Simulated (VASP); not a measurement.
Output of a VASP run:

**OSZICAR**
```
       N       E                     dE             d eps       ncg     rms          rms(c)
DAV:   1     0.188567076227E+03    0.18857E+03   -0.11793E+04  2520   0.164E+03
DAV:   2     0.582241903344E+01   -0.18274E+03   -0.18115E+03  2674   0.437E+02
DAV:   3    -0.703525239953E+01   -0.12858E+02   -0.12783E+02  3339   0.147E+02
DAV:   4    -0.732977391717E+01   -0.29452E+00   -0.29451E+00  3110   0.247E+01
DAV:   5    -0.734148753976E+01   -0.11714E-01   -0.11713E-01  3879   0.409E+00    0.153E+00
DAV:   6    -0.961022462645E+01   -0.22687E+01   -0.69352E+00  2646   0.260E+01    0.913E-01
DAV:   7    -0.841945062305E+01    0.11908E+01   -0.18185E+00  2807   0.108E+01    0.534E-01
DAV:   8    -0.843800329530E+01   -0.18553E-01   -0.75325E-02  2884   0.198E+00    0.333E-01
DAV:   9    -0.842384824011E+01    0.14155E-01   -0.45247E-02  2611   0.237E+00    0.151E-01
DAV:  10    -0.843431564908E+01   -0.10467E-01   -0.32762E-02  2625   0.108E+00    0.618E-02
DAV:  11    -0.843785087043E+01   -0.35352E-02   -0.45223E-03  2793   0.613E-01    0.428E-02
DAV:  12    -0.843790911250E+01   -0.58242E-04   -0.10228E-03  2688   0.337E-01    0.316E-02
DAV:  13    -0.843806053650E+01   -0.15142E-03   -0.67042E-04  2632   0.142E-01    0.150E-02
DAV:  14    -0.843809060315E+01   -0.30067E-04   -0.77037E-05  2835   0.740E-02    0.110E-02
DAV:  15    -0.843809093639E+01   -0.33324E-06   -0.95652E-06  2282   0.206E-02
   1 F= -.84380909E+01 E0= -.84379311E+01  d E =-.479404E-03
```

File OUTCAR:
```
------------------------ aborting loop because EDIFF is reached ----------------------------------------
  FORCE on cell =-STRESS in cart. coord.  units (eV):
  Direction    XX          YY          ZZ          XY          YZ          ZX
  --------------------------------------------------------------------------------------
  Total        0.3655772      0.3655772      0.1135554      0.0000000     -0.0000000     -0.0000000
  in kB       10.3784060     10.3784060      3.2237333      0.0000000     -0.0000000     -0.0000000
  external PRESSURE =       7.9935151 kB  Pullay stress =       0.0000000 kB
  volume of cell :       56.44
      direct lattice vectors                 reciprocal lattice vectors
     3.405200000  0.000000000  0.000000000     0.293668507  0.000000000  0.000000000
     0.000000000  3.405200000  0.000000000     0.000000000  0.293668507  0.000000000
     0.000000000  0.000000000  4.867140000     0.000000000  0.000000000  0.205459469
 POSITION                                       TOTAL-FORCE (eV/Angst)
 -----------------------------------------------------------------------------------
      1.70260      1.70260      2.43357         0.000000      0.000000      0.000000
      0.00000      0.00000      0.00000         0.000000      0.000000      0.000000
 -----------------------------------------------------------------------------------
    total drift:                                0.000000      0.000000      0.000000
  FREE ENERGIE OF THE ION-ELECTRON SYSTEM (eV)
  ---------------------------------------------------
  free  energy   TOTEN  =        -8.4380909364 eV

  energy  without entropy=       -8.4376115327  energy(sigma->0) =       -8.43793114
```
(Selected blocks of OUTCAR.)

**POSCAR**
```
NaBi
1
    3.4052000000     0.0000000000     0.0000000000
    0.0000000000     3.4052000000     0.0000000000
    0.0000000000     0.0000000000     4.8671400000
Na Bi
1 1
Direct
  0.5000000000   0.5000000000   0.5000000000
  0.0000000000   0.0000000000   0.0000000000
```

Problem. Write an INCAR and KPOINTS that could have produced this output.

Solution. One answer among several that fit: the input of the run itself, TPSS meta-GGA, plane waves, VASP's PBE PAW potentials (set 64).

**KPOINTS**
```
Automatic mesh
0
Gamma
10 10 7
0 0 0
```

**INCAR**
```
# general
SYSTEM   =  NaBi
PREC     =  Accurate
ENCUT    =  400   # plane-wave cut-off (eV)
LREAL    =  .False.   # projection in real space or not
LASPH    =  .True.

# electronic loop
EDIFF    =  1E-6   # SCF stop (eV)
NELM     =  100
ALGO     =  Normal   # blocked Davidson
LMAXMIX  =  4   # l cut-off of mixed one-centre charges
LMIXTAU  =  .True.

# smearing
ISMEAR   =  1   # Methfessel-Paxton
SIGMA    =  0.1

# functional
METAGGA  =  TPSS

# ions
ISIF     =  2   # forces and stress, cell fixed

# output
LWAVE    =  .False.
LCHARG   =  .False.
```

POTCAR, in this order: Na_pv Bi_d (PBE.64 set). Program: vasp_std.

The structure comes from a computed database's NaBi entry (P4/mmm); how it stands against other phases isn't given here. The cell was not relaxed at this level. The run is one of a series of settings (GGA removed, LMIXTAU = .TRUE., METAGGA = TPSS against the base run), some of them coarse on purpose.
